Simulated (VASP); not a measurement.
All values below come from PBE GGA, VASP's PBE PAW potentials (set 64) (plane waves; VASP 6.6.1).

VASP ran on this input.

KPOINTS:
```
Automatic mesh
0
Gamma
6 6 1
0 0 0
```

### POSCAR
```
TiSe2
1
    3.5433350000     0.0000000000     0.0000000000
   -1.7716680000     3.0686190000     0.0000000000
    0.0000000000     0.0000000000    16.9400230000
Ti Se
1 2
Direct
  0.0000000000   0.0000000000   0.5000000000
  0.3333330000   0.6666670000   0.5867770000
  0.6666670000   0.3333330000   0.4132230000
```

**INCAR**
```
SYSTEM=TiSe2
PREC=Accurate; ENCUT=300; LREAL=F
LASPH=T
EDIFF=1E-6; NELM=100; ALGO=Normal
LMAXMIX=4
ISMEAR=0; SIGMA=0.136
GGA=PE
ISIF=2
LWAVE=F; LCHARG=F
```

POTCAR, in this order: Ti_sv Se (PBE.64 set). Program: vasp_std.

Output

File OUTCAR:
```
 ion  position               nearest neighbor table
   1  0.000  0.000  0.500-   2 2.52   3 2.52   3 2.52   2 2.52   3 2.52   2 2.52
   2  0.333  0.667  0.587-   1 2.52   1 2.52   1 2.52
   3  0.667  0.333  0.413-   1 2.52   1 2.52   1 2.52
  LATTYP: Found a hexagonal cell.
 ALAT       =     3.5433350000
 C/A-ratio  =     4.7808132734
 Subroutine PRICEL returns:
 Original cell was already a primitive cell.
 Subroutine GETGRP returns: Found 12 space group operations
The static configuration has the point symmetry D_3d.
The dynamic configuration has the point symmetry D_3d.
 Subroutine INISYM returns: Found 12 space group operations
 Subroutine IBZKPT returns following result:
 Found      7 irreducible k-points:

 Following reciprocal coordinates:
            Coordinates               Weight
  0.000000  0.000000  0.000000      1.000000
  0.166667  0.000000  0.000000      6.000000
  0.333333  0.000000  0.000000      6.000000
  0.500000  0.000000  0.000000      3.000000
  0.166667  0.166667  0.000000      6.000000
  0.333333  0.166667  0.000000     12.000000
  0.333333  0.333333  0.000000      2.000000
   k-points           NKPTS =      7   k-points in BZ     NKDIM =      7   number of bands    NBANDS=     16
   number of dos      NEDOS =    301   number of ions     NIONS =      3
   total plane-waves  NPLWV =  38400
   dimension x,y,z NGX =    20 NGY =   20 NGZ =   96
   dimension x,y,z NGXF=    40 NGYF=   40 NGZF=  192
   ions per type =               1   2
   PREC   = accura    normal or accurate (medium, high low for compatibility)
   ISTART =      0    job   : 0-new  1-cont  2-samecut
   ICHARG =      2    charge: 1-file 2-atom 10-const
   ISPIN  =      1    spin polarized calculation?
   LNONCOLLINEAR =      F non collinear calculations
   LSORBIT =      F    spin-orbit coupling
   INIWAV =      1    electr: 0-lowe 1-rand  2-diag
   ENCUT  =  300.0 eV  22.05 Ry    4.70 a.u.   5.00  5.00 23.92*2*pi/ulx,y,z
   NELM   =    100;   NELMIN=  2; NELMDL= -5     # of ELM steps
   EDIFF  = 0.1E-05   stopping-criterion for ELM
   LREAL  =      F    real-space projection
   NLSPLINE    = F    spline interpolate recip. space projectors
   LMAXMIX     =    4 max onsite mixed and CHGCAR
   VOSKOWN=      0    Vosko Wilk Nusair interpolation
   EDIFFG = 0.1E-04   stopping-criterion for IOM
   NSW    =      0    number of steps for IOM
   NBLOCK =      1;   KBLOCK =      1    inner block; outer block
   IBRION =     -1    ionic relax: 0-MD 1-quasi-New 2-CG
   NFREE  =      0    steps in history (QN), initial steepest desc. (CG)
   ISIF   =      2    stress and relaxation
   ISYM   =      2    0-nonsym 1-usesym 2-fastsym
   TEIN   =    0.0    initial temperature
   TEBEG  =    0.0;   TEEND  =   0.0 temperature during run
   SMASS  =  -3.00    Nose mass-parameter (am)
   PSTRESS=    0.0 pullay stress
   NELECT =      24.0000    total number of electrons
   EFERMI =   0.00;   METHOD = LEGACY
   ISMEAR =     0;   SIGMA  =   0.14  broadening in eV -4-tet -1-fermi 0-gaus
   IALGO  =     38    algorithm
   LDIAG  =      T    sub-space diagonalisation (order eigenvalues)
   IMIX   =      4    mixing-type and parameters
     AMIX     =   0.40;   BMIX     =  1.00
     AMIX_MAG =   1.60;   BMIX_MAG =  1.00
     AMIN     =   0.10
   GGA     = PE    functional components
   VOSKOWN =     0    Vosko Wilk Nusair interpolation
   LHFCALC =     F    Hartree Fock is set to
   LHFONE  =     F    Hartree Fock one center treatment
   AEXX    =    0.0000 exact exchange contribution
   IVDW    =     0    specifies the selected vdW correction
   LEPSILON=     F    determine dielectric tensor
   LRPA    =     F    only Hartree local field effects (RPA)
  energy-cutoff  :      300.00
  volume of cell :      184.19
...
```

File OSZICAR:
```
       N       E                     dE             d eps       ncg     rms          rms(c)
DAV:   1     0.147773396365E+03    0.14777E+03   -0.94985E+03   280   0.845E+02
DAV:   2    -0.234008482315E+01   -0.15011E+03   -0.14771E+03   296   0.258E+02
DAV:   3    -0.203638443055E+02   -0.18024E+02   -0.17927E+02   432   0.833E+01
DAV:   4    -0.211275599341E+02   -0.76372E+00   -0.76339E+00   280   0.155E+01
DAV:   5    -0.211817799417E+02   -0.54220E-01   -0.54219E-01   368   0.305E+00    0.128E+01
DAV:   6    -0.194647571454E+02    0.17170E+01   -0.40707E+01   312   0.480E+01    0.110E+01
DAV:   7    -0.185935445774E+02    0.87121E+00   -0.28946E+01   336   0.363E+01    0.563E+00
DAV:   8    -0.181605085166E+02    0.43304E+00   -0.52038E+00   280   0.170E+01    0.194E+00
DAV:   9    -0.181165850977E+02    0.43923E-01   -0.27231E-01   296   0.434E+00    0.686E-01
DAV:  10    -0.181127127756E+02    0.38723E-02   -0.39473E-02   304   0.133E+00    0.192E-01
DAV:  11    -0.181125267442E+02    0.18603E-03   -0.30793E-03   264   0.416E-01    0.123E-01
DAV:  12    -0.181120831768E+02    0.44357E-03   -0.19124E-03   328   0.287E-01    0.308E-02
DAV:  13    -0.181119584523E+02    0.12472E-03   -0.27780E-04   272   0.738E-02    0.166E-02
DAV:  14    -0.181119406422E+02    0.17810E-04   -0.24276E-04   248   0.613E-02    0.161E-02
DAV:  15    -0.181120216652E+02   -0.81023E-04   -0.31780E-05   264   0.352E-02    0.163E-02
DAV:  16    -0.181120749405E+02   -0.53275E-04   -0.67624E-05   336   0.554E-02    0.972E-03
DAV:  17    -0.181121378491E+02   -0.62909E-04   -0.14017E-05   272   0.243E-02    0.562E-03
DAV:  18    -0.181121867656E+02   -0.48916E-04   -0.63850E-06   240   0.128E-02    0.330E-03
DAV:  19    -0.181122197425E+02   -0.32977E-04   -0.41344E-06   224   0.844E-03    0.215E-03
DAV:  20    -0.181122234033E+02   -0.36609E-05   -0.20051E-07   176   0.207E-03    0.809E-04
DAV:  21    -0.181122282664E+02   -0.48631E-05   -0.46422E-07   176   0.175E-03    0.212E-04
DAV:  22    -0.181122287142E+02   -0.44779E-06   -0.31922E-08   128   0.868E-04
   1 F= -.18112229E+02 E0= -.18106438E+02  d E =-.115811E-01
```

OUTCAR:
```
------------------------ aborting loop because EDIFF is reached ----------------------------------------
  FORCE on cell =-STRESS in cart. coord.  units (eV):
  Direction    XX          YY          ZZ          XY          YZ          ZX
  --------------------------------------------------------------------------------------
  Total        1.1733860      1.1733866      2.6559777     -0.0000002      0.0000000     -0.0000000
  in kB       10.2066282     10.2066340     23.1028643     -0.0000017      0.0000000     -0.0000000
  external PRESSURE =      14.5053755 kB  Pullay stress =       0.0000000 kB
  volume of cell :      184.19
      direct lattice vectors                 reciprocal lattice vectors
     3.543335000  0.000000000  0.000000000     0.282219999  0.162939792  0.000000000
    -1.771668000  3.068619000  0.000000000     0.000000000  0.325879492  0.000000000
     0.000000000  0.000000000 16.940023000     0.000000000  0.000000000  0.059031797
  FREE ENERGIE OF THE ION-ELECTRON SYSTEM (eV)
  ---------------------------------------------------
  free  energy   TOTEN  =       -18.1122287142 eV

  energy  without entropy=      -18.1006476525  energy(sigma->0) =      -18.10643818
```
(Selected blocks of OUTCAR.)

**OUTCAR**
```
 val. band max:       -2.4637207956   @ k =   0.1667   0.0000   0.0000

 cond. band min:      -1.7227606976   @ k =   0.5000   0.0000   0.0000


 Fermi energy:        -1.7255663836

 k-point     1 :       0.0000    0.0000    0.0000
  band No.  band energies     occupation
      1     -59.3608      2.00000
      2     -35.6308      2.00000
      3     -35.6053      2.00000
      4     -35.6052      2.00000
      5     -15.5818      2.00000
      6     -14.4740      2.00000
      7      -6.3160      2.00000
      8      -4.3055      2.00000
      9      -4.3055      2.00000
     10      -3.0436      2.00000
     11      -1.4143      0.00121
     12      -1.4143      0.00121
     13      -1.3914      0.00051
     14      -1.3914      0.00051
     15      -0.8053      0.00000
     16       1.9444      0.00000

 k-point     2 :       0.1667    0.0000    0.0000
  band No.  band energies     occupation
      1     -59.3589      2.00000
      2     -35.6289      2.00000
      3     -35.6256      2.00000
      4     -35.6105      2.00000
      5     -15.2955      2.00000
      6     -14.3679      2.00000
      7      -5.9735      2.00000
      8      -5.0773      2.00000
      9      -4.2200      2.00000
     10      -3.4567      2.00000
     11      -2.5585      2.00000
     12      -2.4637      2.00000
     13      -1.2805      0.00000
     14      -0.4988      0.00000
     15      -0.3202      0.00000
     16       0.9604      0.00000

 k-point     3 :       0.3333    0.0000    0.0000
  band No.  band energies     occupation
      1     -59.3551      2.00000
      2     -35.6746      2.00000
      3     -35.6208      2.00000
      4     -35.6157      2.00000
      5     -14.6182      2.00000
      6     -14.1470      2.00000
      7      -6.1311      2.00000
      8      -5.6097      2.00000
      9      -4.9026      2.00000
     10      -4.1938      2.00000
     11      -3.0875      2.00000
     12      -3.0067      2.00000
     13      -1.5960      0.17773
...
```

At this cut-off the stress carries a Pulay error, which pulls relaxed volumes low. The cell holds a wide vacuum, so values per volume refer to the whole cell.

The cell is a sheet with vacuum, built from a generated structure.
